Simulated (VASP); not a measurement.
OSZICAR of a VASP molecular dynamics run on Cd (16 atoms, Γ point only, Nosé thermostat set to 800 K):

File OSZICAR:
```
...
RMM:   4     0.426534872512E+01    0.93300E-07   -0.30013E-07    52   0.230E-03
     32 T=   702. E= 0.53026405E+01 F= 0.42653487E+01 E0= 0.44226838E+01  EK= 0.13610E+01 SP= -.39E+00 SK= 0.67E-01
       N       E                     dE             d eps       ncg     rms          rms(c)
DAV:   1     0.425779529930E+01   -0.75533E-02   -0.65985E-04   180   0.398E-01    0.169E-02
RMM:   2     0.425778746878E+01   -0.78305E-05   -0.11183E-04   230   0.423E-02    0.113E-02
RMM:   3     0.425778752728E+01    0.58499E-07   -0.48964E-06   118   0.951E-03    0.425E-03
RMM:   4     0.425778758118E+01    0.53900E-07   -0.76004E-08    21   0.196E-03
     33 T=   723. E= 0.53026793E+01 F= 0.42577876E+01 E0= 0.44145958E+01  EK= 0.14025E+01 SP= -.43E+00 SK= 0.71E-01
       N       E                     dE             d eps       ncg     rms          rms(c)
DAV:   1     0.424582352023E+01   -0.11964E-01   -0.72676E-04   156   0.407E-01    0.135E-02
RMM:   2     0.424581534349E+01   -0.81767E-05   -0.89749E-05   209   0.370E-02    0.727E-03
RMM:   3     0.424581547321E+01    0.12972E-06   -0.48972E-06   118   0.864E-03    0.296E-03
RMM:   4     0.424581549406E+01    0.20853E-07   -0.36968E-07    57   0.247E-03
     34 T=   748. E= 0.53027240E+01 F= 0.42458155E+01 E0= 0.44021771E+01  EK= 0.14504E+01 SP= -.47E+00 SK= 0.74E-01
       N       E                     dE             d eps       ncg     rms          rms(c)
DAV:   1     0.422943573531E+01   -0.16380E-01   -0.83196E-04   172   0.417E-01    0.121E-02
RMM:   2     0.422942847207E+01   -0.72632E-05   -0.84562E-05   200   0.368E-02    0.876E-03
RMM:   3     0.422942859586E+01    0.12379E-06   -0.40813E-06   115   0.840E-03    0.349E-03
RMM:   4     0.422942865159E+01    0.55730E-07   -0.11900E-07    24   0.211E-03
     35 T=   776. E= 0.53027660E+01 F= 0.42294287E+01 E0= 0.43854317E+01  EK= 0.15046E+01 SP= -.51E+00 SK= 0.76E-01
       N       E                     dE             d eps       ncg     rms          rms(c)
DAV:   1     0.420878052799E+01   -0.20648E-01   -0.94357E-04   179   0.428E-01    0.100E-02
RMM:   2     0.420877120639E+01   -0.93216E-05   -0.93454E-05   196   0.390E-02    0.950E-03
RMM:   3     0.420877130470E+01    0.98305E-07   -0.47253E-06   115   0.885E-03    0.398E-03
RMM:   4     0.420877133512E+01    0.30424E-07   -0.26107E-07    54   0.226E-03
     36 T=   807. E= 0.53028058E+01 F= 0.42087713E+01 E0= 0.43644913E+01  EK= 0.15649E+01 SP= -.55E+00 SK= 0.77E-01
       N       E                     dE             d eps       ncg     rms          rms(c)
DAV:   1     0.418404123664E+01   -0.24730E-01   -0.10583E-03   179   0.442E-01    0.874E-03
RMM:   2     0.418403180388E+01   -0.94328E-05   -0.94881E-05   200   0.392E-02    0.108E-02
RMM:   3     0.418403198337E+01    0.17949E-06   -0.45324E-06   115   0.879E-03    0.528E-03
RMM:   4     0.418403203562E+01    0.52252E-07   -0.17749E-07    35   0.222E-03
     37 T=   841. E= 0.53028104E+01 F= 0.41840320E+01 E0= 0.43395453E+01  EK= 0.16308E+01 SP= -.59E+00 SK= 0.76E-01
       N       E                     dE             d eps       ncg     rms          rms(c)
DAV:   1     0.415555656947E+01   -0.28475E-01   -0.12003E-03   203   0.456E-01    0.853E-03
RMM:   2     0.415554536982E+01   -0.11200E-04   -0.11269E-04   203   0.433E-02    0.132E-02
RMM:   3     0.415554552240E+01    0.15258E-06   -0.55245E-06   114   0.964E-03    0.717E-03
RMM:   4     0.415554555078E+01    0.28384E-07   -0.34480E-07    63   0.251E-03
     38 T=   878. E= 0.53028220E+01 F= 0.41555456E+01 E0= 0.43109209E+01  EK= 0.17016E+01 SP= -.63E+00 SK= 0.73E-01
       N       E                     dE             d eps       ncg     rms          rms(c)
DAV:   1     0.412367355101E+01   -0.31872E-01   -0.13482E-03   220   0.469E-01    0.591E-03
RMM:   2     0.412366252358E+01   -0.11027E-04   -0.11041E-04   201   0.424E-02    0.130E-02
RMM:   3     0.412366256174E+01    0.38162E-07   -0.49621E-06   115   0.918E-03    0.808E-03
RMM:   4     0.412366258418E+01    0.22443E-07   -0.25981E-07    47   0.240E-03
     39 T=   916. E= 0.53028055E+01 F= 0.41236626E+01 E0= 0.42789644E+01  EK= 0.17764E+01 SP= -.67E+00 SK= 0.68E-01
       N       E                     dE             d eps       ncg     rms          rms(c)
DAV:   1     0.408882174780E+01   -0.34841E-01   -0.14940E-03   212   0.484E-01    0.836E-03
RMM:   2     0.408880804258E+01   -0.13705E-04   -0.13723E-04   207   0.481E-02    0.163E-02
RMM:   3     0.408880830827E+01    0.26569E-06   -0.66924E-06   115   0.106E-02    0.957E-03
RMM:   4     0.408880827586E+01   -0.32411E-07   -0.50661E-07    78   0.283E-03
     40 T=   956. E= 0.53027859E+01 F= 0.40888083E+01 E0= 0.42440862E+01  EK= 0.18544E+01 SP= -.70E+00 SK= 0.62E-01
       N       E                     dE             d eps       ncg     rms          rms(c)
DAV:   1     0.405135775244E+01   -0.37451E-01   -0.16447E-03   212   0.498E-01    0.364E-03
RMM:   2     0.405134456353E+01   -0.13189E-04   -0.13395E-04   212   0.470E-02    0.164E-02
RMM:   3     0.405134448782E+01   -0.75703E-07   -0.57684E-06   117   0.979E-03    0.120E-02
RMM:   4     0.405134455828E+01    0.70453E-07   -0.32575E-07    53   0.248E-03
     41 T=   998. E= 0.53027108E+01 F= 0.40513446E+01 E0= 0.42066523E+01  EK= 0.19343E+01 SP= -.74E+00 SK= 0.54E-01
       N       E                     dE             d eps       ncg     rms          rms(c)
DAV:   1     0.401177310081E+01   -0.39571E-01   -0.17491E-03   203   0.515E-01    0.872E-03
RMM:   2     0.401175775873E+01   -0.15342E-04   -0.16266E-04   218   0.530E-02    0.248E-02
RMM:   3     0.401175769465E+01   -0.64072E-07   -0.71709E-06   118   0.108E-02    0.205E-02
RMM:   4     0.401175794330E+01    0.24864E-06   -0.49273E-07    79   0.267E-03
     42 T=  1039. E= 0.53026346E+01 F= 0.40117579E+01 E0= 0.41671083E+01  EK= 0.20148E+01 SP= -.77E+00 SK= 0.45E-01
       N       E                     dE             d eps       ncg     rms          rms(c)
DAV:   1     0.397056897968E+01   -0.41189E-01   -0.18866E-03   243   0.525E-01    0.185E-02
RMM:   2     0.397055649794E+01   -0.12482E-04   -0.13301E-04   225   0.448E-02    0.113E-02
RMM:   3     0.397055912814E+01    0.26302E-05   -0.68388E-06   121   0.977E-03    0.420E-03
RMM:   4     0.397055917846E+01    0.50321E-07   -0.65284E-07    94   0.300E-03
     43 T=  1080. E= 0.53025506E+01 F= 0.39705592E+01 E0= 0.41259946E+01  EK= 0.20945E+01 SP= -.80E+00 SK= 0.36E-01
       N       E                     dE             d eps       ncg     rms          rms(c)
DAV:   1     0.392834087432E+01   -0.42218E-01   -0.19337E-03   228   0.543E-01    0.426E-02
RMM:   2     0.392831774339E+01   -0.23131E-04   -0.28253E-04   230   0.702E-02    0.191E-02
RMM:   3     0.392832117788E+01    0.34345E-05   -0.15228E-05   119   0.162E-02    0.425E-03
RMM:   4     0.392832176744E+01    0.58956E-06   -0.10149E-06   100   0.363E-03
     44 T=  1120. E= 0.53024050E+01 F= 0.39283218E+01 E0= 0.40838498E+01  EK= 0.21715E+01 SP= -.82E+00 SK= 0.26E-01
       N       E                     dE             d eps       ncg     rms          rms(c)
DAV:   1     0.388587599536E+01   -0.42445E-01   -0.20457E-03   284   0.553E-01    0.779E-03
RMM:   2     0.388586139211E+01   -0.14603E-04   -0.15308E-04   223   0.495E-02    0.123E-02
RMM:   3     0.388586180810E+01    0.41599E-06   -0.70996E-06   119   0.108E-02    0.760E-03
RMM:   4     0.388586199495E+01    0.18685E-06   -0.54054E-07    78   0.271E-03
     45 T=  1157. E= 0.53023134E+01 F= 0.38858620E+01 E0= 0.40414679E+01  EK= 0.22441E+01 SP= -.84E+00 SK= 0.17E-01
       N       E                     dE             d eps       ncg     rms          rms(c)
DAV:   1     0.384393072327E+01   -0.41931E-01   -0.20787E-03   284   0.562E-01    0.198E-02
RMM:   2     0.384391401590E+01   -0.16707E-04   -0.17561E-04   221   0.538E-02    0.148E-02
RMM:   3     0.384391463555E+01    0.61965E-06   -0.95034E-06   119   0.126E-02    0.461E-03
RMM:   4     0.384391465611E+01    0.20565E-07   -0.79923E-07    95   0.333E-03
     46 T=  1192. E= 0.53021917E+01 F= 0.38439147E+01 E0= 0.39995718E+01  EK= 0.23103E+01 SP= -.86E+00 SK= 0.95E-02
       N       E                     dE             d eps       ncg     rms          rms(c)
DAV:   1     0.380331459698E+01   -0.40600E-01   -0.21696E-03   251   0.575E-01    0.104E-02
RMM:   2     0.380329422203E+01   -0.20375E-04   -0.20454E-04   224   0.582E-02    0.184E-02
RMM:   3     0.380329490203E+01    0.68001E-06   -0.10056E-05   117   0.132E-02    0.976E-03
RMM:   4     0.380329515432E+01    0.25228E-06   -0.72925E-07    85   0.308E-03
     47 T=  1221. E= 0.53020796E+01 F= 0.38032952E+01 E0= 0.39589722E+01  EK= 0.23680E+01 SP= -.87E+00 SK= 0.37E-02
       N       E                     dE             d eps       ncg     rms          rms(c)
DAV:   1     0.376467779645E+01   -0.38617E-01   -0.21671E-03   275   0.581E-01    0.740E-03
RMM:   2     0.376466275867E+01   -0.15038E-04   -0.15934E-04   220   0.506E-02    0.159E-02
RMM:   3     0.376466330902E+01    0.55035E-06   -0.80565E-06   120   0.114E-02    0.828E-03
RMM:   4     0.376466359305E+01    0.28403E-06   -0.74377E-07    93   0.298E-03
     48 T=  1246. E= 0.53020055E+01 F= 0.37646636E+01 E0= 0.39202924E+01  EK= 0.24157E+01 SP= -.88E+00 SK= 0.45E-03
       N       E                     dE             d eps       ncg     rms          rms(c)
DAV:   1     0.372848690844E+01   -0.36176E-01   -0.22591E-03   284   0.587E-01    0.268E-02
RMM:   2     0.372847088948E+01   -0.16019E-04   -0.18462E-04   222   0.545E-02    0.830E-03
RMM:   3     0.372847113688E+01    0.24739E-06   -0.98483E-06   119   0.128E-02    0.216E-03
RMM:   4     0.372847113333E+01   -0.35470E-08   -0.92507E-07    95   0.359E-03
     49 T=  1265. E= 0.53019255E+01 F= 0.37284711E+01 E0= 0.38839938E+01  EK= 0.24520E+01 SP= -.88E+00 SK= 0.40E-03
       N       E                     dE             d eps       ncg     rms          rms(c)
DAV:   1     0.369517706930E+01   -0.33294E-01   -0.22401E-03   292   0.594E-01    0.146E-02
RMM:   2     0.369515834112E+01   -0.18728E-04   -0.18921E-04   223   0.552E-02    0.158E-02
RMM:   3     0.369515911488E+01    0.77376E-06   -0.10490E-05   119   0.133E-02    0.546E-03
RMM:   4     0.369515922948E+01    0.11459E-06   -0.84161E-07    91   0.332E-03
     50 T=  1277. E= 0.53018701E+01 F= 0.36951592E+01 E0= 0.38504777E+01  EK= 0.24757E+01 SP= -.87E+00 SK= 0.39E-02
```

Problem. Which electronic solver shows in the log?

Solution. Each ionic step opens with blocked Davidson (DAV) and goes on with RMM-DIIS (RMM). The INCAR had ALGO = Fast.

Problem. Can the final energy be trusted as converged?

Solution. Only electronically. The run finished its 50 steps and met its threshold, but the Γ point alone is far too coarse for a metal in so small a cell. The positive energy shows it: VASP counts from free atoms, so solid Cd would be unbound. The energies and forces here don't describe real Cd. The settings were EDIFF = 1E-5, NELM = 100 (PBE GGA, plane waves, VASP's PBE PAW potentials (set 64)).

The cell is a supercell, built from Cd (hcp). Its lattice is the typed one, not relaxed at this level.
